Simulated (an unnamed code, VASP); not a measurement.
**Cross-check of RbFe between VASP and the unnamed code**

Aim: how closely do two programs agree when they are given the same cell, functional and k mesh? The cell is taken from a series of runs on this material, whose earlier steps may have relaxed, scaled, displaced or heated it; both programs get it as it stands.

Program: the unnamed code. Level of theory: plane waves, with VASP 6.6.1 beside it; PBE. Results are calculated unless marked as measured.

## (1) The starting structure

Symmetry: Pm-3m, No. 221, cubic system. The conventional cell has a = 4.412 Å, b = 4.412 Å, c = 4.412 Å, α = 90.00°, β = 90.00°, γ = 90.00°. Nearest to Rb lie 8 Fe at 3.82 Å. Fe has 8 Rb at 3.82 Å nearest. Farther neighbours are not listed.

Structure file:

```cif
data_structure
_symmetry_space_group_name_H-M 'Pm-3m'
_symmetry_Int_Tables_number 221
_cell_length_a 4.4120
_cell_length_b 4.4120
_cell_length_c 4.4120
_cell_angle_alpha 90.000
_cell_angle_beta 90.000
_cell_angle_gamma 90.000
_cell_volume 85.88
loop_
_atom_site_label
_atom_site_type_symbol
_atom_site_symmetry_multiplicity
_atom_site_Wyckoff_symbol
_atom_site_fract_x
_atom_site_fract_y
_atom_site_fract_z
_atom_site_occupancy
Rb1 Rb 1 a 0.00000 0.00000 0.00000 1
Fe1 Fe 1 b 0.50000 0.50000 0.50000 1
```

## (2) the unnamed code: relaxation of cell and atoms, PBE

The unnamed code runs on its PAW soft_1 files.

The relaxed volume is the usual yardstick between codes: in a stiff, nearly cubic crystal its relative difference is about their pressure difference at one cell divided by the bulk modulus.

Input file input.yaml:

```yaml
crystal:
  lattice:
    - [4.412, 0.0, 0.0]
    - [0.0, 4.412, 0.0]
    - [0.0, 0.0, 4.412]
  atoms:
    - { symbol: Rb, position: [0.0, 0.0, 0.0] }
    - { symbol: Fe, position: [0.5, 0.5, 0.5], spin: 3.0 }
magnetization:
  spin_polarized: true
kpoints:
  mp_grid: { grid: [6, 6, 6] }
scf:
  occupations: { method: fermi_dirac, width: 0.05 }
hamiltonian:
  xc: pbe
  pseudopotentials: { kind: paw, paw: { folder: soft_1 } }
relax:
  f_tol: 0.015
  max_steps: 70
  cell: {}
output:
  forces: true
  stress: true
```

The run is started by

```console
> dft run input.yaml --threads 4 --pin off --max-ram 8192MiB --backend cpu --events-out ev --progress --plain --runs-dir out
```

Numbers of over 12 decimals in the logs are rounded to 6 here.

What it wrote:

```text
Engine: dft, aarch64-unknown-linux-gnu
Pseudopotentials: kind: paw
Pseudopotential: Rb, paw, valence charge 9, recommended cutoff 420 eV (normal), soft_1/Rb.paw
Pseudopotential: Fe, paw, valence charge 16, recommended cutoff 420 eV (normal), soft_1/Fe.paw
Functional definition: PBE
  parameter kappa = 0.804
  parameter beta = 0.066725
  exchange = pbe_x(kappa = kappa, mu = beta*pi^2/3)
  correlation = pbe_c(beta = beta)
Crystal: 2 atoms, lattice volume = 85.883 Å³
Basis set: ecut = 420 eV, 1743 PW (Γ), exchange–correlation on 60×60×60 points (8 copies of the dense FFT grid, shifted against one another)
Bands: 18, of which v1, the nominal top of the filled ones, is band 13 counted from 1 (12 counted from 0)
Symmetry: 48 space group operations
Space group: Pm-3m (ITA 221), of the structure as read, at distance tolerance 4.4e-5 Å
Magnetic group: BNS 221.92 (UNI 1594), of the structure as read, at distance tolerance 4.4e-5 Å
k-points: 20 of 216
Non-local potential: Rb, projectors of the file, l = 0: 3, l = 1: 2, l = 2: 2
Non-local potential: Fe, projectors of the file, l = 0: 3, l = 1: 2, l = 2: 3, l = 3: 1
PAW form: soft (Blöchl's): semilocal exchange-correlation on the pseudo side does not see the compensation charge
PAW one-centre angular grid: Rb, 110 points (default); XC on 64 Gauss nodes
PAW one-centre angular grid: Fe, 590 points (default); XC on 64 Gauss nodes
Initial density: superposition of atomic densities (chi_scale 0.1, normalization cell, long waves kept (reshape's long-wave potential 0.00 eV rms))
Starting moments: Σ|m| = 3 μB on 1 of 2 sites
Initial wavefunctions: pseudopotential atomic-orbital guess
Functional: x = pbe(κ = 0.804, μ = 0.219515), c = pbe(β = 0.066725)
SCF iter   1: F=—  HF=-7744.532865 eV  |F-HF|=—  |Δ(HF+E_count)|=         —  Δρ=3.94e-2 (↑8.22e-3 ↓3.94e-2)  dr2=1.46e0  dr2_m=3.94e-1  M=3.338 μB ∫|m|=3.672 μB  β_m=0.30  ethr=3.10e-3  ⟨swp⟩=5.8  Hψ=3685  notcnv=0
Mixer restart at iter 1: flushing history
preconditioner: auto → Kerker (q_TF=auto, 2.221 Å⁻¹)  [metal: Δε(μ)=0.024 eV  Ē_g=8.011 eV  σ=0.050 eV  W_gap=0.12  n_scr=18 (ndim 8)  ℏωp=15.5 eV  f_vac=0.000  D(μ)=7.32/eV (n_scr^D=80)]
spin=Collinear: Kerker preconditioning applied to the charge; magnetization (m = ρ↑ − ρ↓) channel mixes plain (no charge-response kernel on spin).
SCF iter   2: F=—  HF=-7744.340487 eV  |F-HF|=—  |Δ(HF+E_count)|=   1.92e-1  Δρ=2.09e-2 (↑1.67e-2 ↓2.09e-2)  dr2=2.65e-1  dr2_m=2.38e-1  M=3.258 μB ∫|m|=3.666 μB  β_m=0.44  ethr=3.10e-3  ⟨swp⟩=2.1  Hψ=1390  notcnv=0
SCF iter   3: F=—  HF=-7744.775908 eV  |F-HF|=—  |Δ(HF+E_count)|=         —  Δρ=2.23e-2 (↑6.37e-3 ↓2.23e-2)  dr2=2.42e-1  dr2_m=1.36e-1  M=3.284 μB ∫|m|=3.798 μB  β_m=1.00  ethr=1.06e-3  ⟨swp⟩=2.8  Hψ=1363  notcnv=0
Mixer restart at iter 3: flushing history
SCF iter   4: F=—  HF=-7744.774439 eV  |F-HF|=—  |Δ(HF+E_count)|=   1.47e-3  Δρ=2.72e-2 (↑1.10e-2 ↓2.72e-2)  dr2=9.68e-1  dr2_m=6.35e-2  M=3.150 μB ∫|m|=3.515 μB  β_m=0.44  ethr=2.00e-4  ⟨swp⟩=3.1  Hψ=1652  notcnv=0
SCF iter   5: F=—  HF=-7744.848544 eV  |F-HF|=—  |Δ(HF+E_count)|=   7.41e-2  Δρ=9.07e-3 (↑9.07e-3 ↓3.29e-3)  dr2=4.60e-2  dr2_m=1.44e-2  M=3.235 μB ∫|m|=3.617 μB  β_m=0.41  ethr=2.00e-4  ⟨swp⟩=3.4  Hψ=2043  notcnv=0
SCF iter   6: F=—  HF=-7744.802807 eV  |F-HF|=—  |Δ(HF+E_count)|=   4.57e-2  Δρ=7.41e-3 (↑1.89e-3 ↓7.41e-3)  dr2=3.78e-2  dr2_m=1.47e-2  M=3.207 μB ∫|m|=3.554 μB  β_m=0.71  ethr=1.84e-4  ⟨swp⟩=2.3  Hψ=1664  notcnv=0
SCF iter   7: F=—  HF=-7744.817580 eV  |F-HF|=—  |Δ(HF+E_count)|=   1.48e-2  Δρ=1.48e-3 (↑1.48e-3 ↓1.18e-3)  dr2=8.26e-4  dr2_m=1.11e-3  M=3.221 μB ∫|m|=3.531 μB  β_m=0.85  ethr=1.51e-4  ⟨swp⟩=2.1  Hψ=1184  notcnv=0
SCF iter   8: F=—  HF=-7744.818115 eV  |F-HF|=—  |Δ(HF+E_count)|=   5.35e-4  Δρ=5.56e-4 (↑5.56e-4 ↓3.96e-4)  dr2=1.60e-4  dr2_m=1.15e-4  M=3.224 μB ∫|m|=3.525 μB  β_m=0.84  ethr=3.31e-6  ⟨swp⟩=2.3  Hψ=1097  notcnv=0
SCF iter   9: F=—  HF=-7744.818141 eV  |F-HF|=—  |Δ(HF+E_count)|=   2.51e-5  Δρ=1.57e-4 (↑5.13e-5 ↓1.57e-4)  dr2=4.45e-5  dr2_m=5.09e-6  M=3.224 μB ∫|m|=3.519 μB  β_m=0.92  ethr=6.42e-7  ⟨swp⟩=2.5  Hψ=1241  notcnv=0
SCF iter  10: F=—  HF=-7744.818159 eV  |F-HF|=—  |Δ(HF+E_count)|=   1.80e-5  Δρ=2.22e-5 (↑1.29e-5 ↓2.22e-5)  dr2=1.45e-6  dr2_m=8.17e-8  M=3.225 μB ∫|m|=3.519 μB  β_m=0.96  ethr=1.78e-7  ⟨swp⟩=2.0  Hψ=896  notcnv=0
SCF iter  11: F=—  HF=-7744.818159 eV  |F-HF|=—  |Δ(HF+E_count)|=   3.64e-7  Δρ=9.57e-6 (↑4.41e-6 ↓9.57e-6)  dr2=1.84e-7  dr2_m=9.71e-9  M=3.225 μB ∫|m|=3.519 μB  β_m=0.98  ethr=5.79e-9  ⟨swp⟩=2.1  Hψ=940  notcnv=0
SCF iter  12: F=—  HF=-7744.818159 eV  |F-HF|=—  |Δ(HF+E_count)|=   7.74e-8  Δρ=2.38e-6 (↑1.51e-6 ↓2.38e-6)  dr2=1.39e-8  dr2_m=5.12e-10  M=3.225 μB ∫|m|=3.519 μB  β_m=0.99  ethr=7.37e-10  ⟨swp⟩=2.2  Hψ=987  notcnv=0
[...]
SCF iter   3: F=—  HF=-7744.836617 eV  |F-HF|=—  |Δ(HF+E_count)|=   2.34e-3  Δρ=1.02e-3 (↑3.04e-4 ↓1.02e-3)  dr2=4.26e-4  dr2_m=2.28e-4  M=3.215 μB ∫|m|=3.501 μB  β_m=0.52  ethr=3.67e-6  ⟨swp⟩=2.1  Hψ=907  notcnv=0
SCF iter   4: F=—  HF=-7744.837676 eV  |F-HF|=—  |Δ(HF+E_count)|=   1.06e-3  Δρ=3.25e-4 (↑1.14e-4 ↓3.25e-4)  dr2=6.67e-5  dr2_m=1.22e-5  M=3.211 μB ∫|m|=3.505 μB  β_m=0.76  ethr=1.71e-6  ⟨swp⟩=2.0  Hψ=1124  notcnv=0
SCF iter   5: F=—  HF=-7744.837769 eV  |F-HF|=—  |Δ(HF+E_count)|=   9.25e-5  Δρ=1.39e-4 (↑2.77e-5 ↓1.39e-4)  dr2=1.29e-5  dr2_m=3.09e-6  M=3.210 μB ∫|m|=3.504 μB  β_m=0.88  ethr=2.67e-7  ⟨swp⟩=2.0  Hψ=914  notcnv=0
SCF iter   6: F=—  HF=-7744.837777 eV  |F-HF|=—  |Δ(HF+E_count)|=   7.99e-6  Δρ=2.54e-5 (↑2.22e-5 ↓2.54e-5)  dr2=1.19e-6  dr2_m=1.74e-8  M=3.210 μB ∫|m|=3.504 μB  β_m=0.94  ethr=5.16e-8  ⟨swp⟩=2.0  Hψ=1060  notcnv=0
SCF iter   7: F=—  HF=-7744.837777 eV  |F-HF|=—  |Δ(HF+E_count)|=   2.11e-7  Δρ=8.32e-6 (↑5.14e-6 ↓8.32e-6)  dr2=4.40e-8  dr2_m=2.38e-8  M=3.210 μB ∫|m|=3.504 μB  β_m=0.97  ethr=4.74e-9  ⟨swp⟩=2.0  Hψ=899  notcnv=0
SCF iter   8: F=-7744.837777 eV  HF=-7744.837777 eV  |F-HF|=2.14e-8  |Δ(HF+E_count)|=   3.71e-8  Δρ=5.07e-6 (↑9.69e-7 ↓5.07e-6)  dr2=3.21e-8  dr2_m=3.61e-9  M=3.210 μB ∫|m|=3.504 μB  ethr=1.76e-10  ⟨swp⟩=2.0  Hψ=2113  notcnv=0
SCF 3 converged in 8 iterations: F = -7744.837777 eV  dr2 = 3.21e-8
relax step   3: F+E_penalty+E_count = -7744.83777697 eV  Δ(F+E_penalty+E_count) = -1.325e-2 eV  max|allowed force component| = 2.302e-29 eV/Å  Δτ_max = 0.0000 Å  P = +0.114 GPa  Ω = 76.689 Å³  energy of the carried Pulay correction = +1.188e-3 eV  (8 SCF iters, dr2 threshold 2.00e-7 eV, accepted)
[...]
relax step   4: F+E_penalty+E_count = -7744.83800462 eV  Δ(F+E_penalty+E_count) = -2.277e-4 eV  max|allowed force component| = 5.049e-29 eV/Å  Δτ_max = 0.0000 Å  P = +0.005 GPa  Ω = 77.668 Å³  energy of the carried Pulay correction = +1.055e-3 eV  (6 SCF iters, dr2 threshold 3.25e-8 eV, accepted)
[...]
relax step   5: F+E_penalty+E_count = -7744.83679447 eV  Δ(F+E_penalty+E_count) = +1.210e-3 eV  max|allowed force component| = 4.115e-29 eV/Å  Δτ_max = 0.0000 Å  P = +0.009 GPa  Ω = 77.668 Å³  stress off target by 9.39e-3 GPa  SCF on the basis re-selected at this cell (its energy is not comparable with the rows above)  (10 SCF iters)
basis re-selected at this cell: Δ(F+E_penalty+E_count) = +1.210e-3 eV, ΔP = +0.004 GPa vs the last step (what re-selecting the basis moved, of the pressure what is left beyond the Pulay correction that the steps carried, after the strain that the cell walked since its last selection, with what the two solves' SCF thresholds leave and, on support functions, any second-order correction that the steps lacked; it is no m [...]
SCF converged after 10 iterations
Magnetization: 3.2115 μB (14.1057 up, 10.8943 down)
Absolute magnetization: 3.5057 μB (∫|ρ↑−ρ↓|, with the PAW one-centre terms)
Spin contamination: 0.1023 ħ² per cell (⟨S²⟩ above its minimum at these occupations)
Per-site moments (μB) at R_I (Å): [(-0.026109, 1.524179), (3.332061, 1.524179)]
Free energy (F): -7744.836794 eV
Harris-Foulkes:  -7744.836794 eV  (|F-HF|=6.37e-12)
Internal energy: -7744.815455 eV  (E = F + TS)
E sigma→0 (E₀):  -7744.826125 eV
Entropy (-TS):   -0.021339 eV (-10.669 meV/atom)
Fermi energy:    5.116340 eV
--- Per-component energies (eV) ---
  E_band       = -509.751471
  E_kinetic    = 505.006739
  E_local      = -4127.330781  (includes V_loc(G=0)·N_el)
  E_nonlocal   = 489.055652
  E_hartree    = 1632.920497
  E_xc         = -229.045702
  E_vxc        = -263.576622  (∫ρ·V_xc dr)
  E_paw        = -4012.160198  (= ΣΔE_a)
  E_vpaw       = -378.746623  (= ΣTr[D̂ρ^β])
  E_aug_tail   = -0.001043  (compensation charges beyond the density's cutoff)
  E_ewald      = -2003.260620
  E_smearing   = -0.021339  (= −TS)
  E_closure    = 0.000000  (closes the sum)
  Σ components = -7744.836794   (vs F -7744.836794, Δ=0.00e0)
--- Forces (eV/Å), atoms counted from 1 ---
  atom   1  Rb    -0.00000000    -0.00000000    -0.00000000
  atom   2  Fe    -0.00000000    -0.00000000     0.00000000
  max |Σ_I F_I| component: 8.60e-29 eV/Å
--- Stress (GPa, compression-positive) ---
        0.009393      -0.000000      -0.000000
       -0.000000       0.009393      -0.000000
       -0.000000      -0.000000       0.009393
  P = ⅓ Tr σ = 0.0094 GPa (0.094 kbar)
--- Relaxed structure (4 steps of the walk, 4 accepted, 1 SCFs on fresh bases) ---
  F+E_penalty+E_count = -7744.83679447 eV   max|allowed force component| = 4.115e-29 eV/Å   (the final SCF, on the basis selected at the relaxed cell)
  cell:  # Å, volume = 77.6684 Å³
    - [4.266595, 0, 0]
    - [0, 4.266595, 0]
    - [0, 0, 4.266595]
  atoms:
    - { symbol: Rb, position: [0, 0, 0] }
    - { symbol: Fe, position: [0.500000, 0.500000, 0.500000] }
```

Elapsed: 4.3 s, on 4 threads of Arm Neoverse V2, shared host; peak memory 0.37 GiB.

[end of part 1 of 2]

[Lines on the potential files, build, host, timing and source positions are cut from VASP's logs without a mark.]

[Logs are printed without paths, hosts, clocks, repeated set-up lines and the standing remarks that a program may print on its own settings, such as how far it seeks lower states.]

[Hosts, paths, dates, database ids (printed as entryN), source tags and the programs' standing remarks are cut or masked in the printed files.]

[VASP runs that did not converge can be left out without a line of their own.]
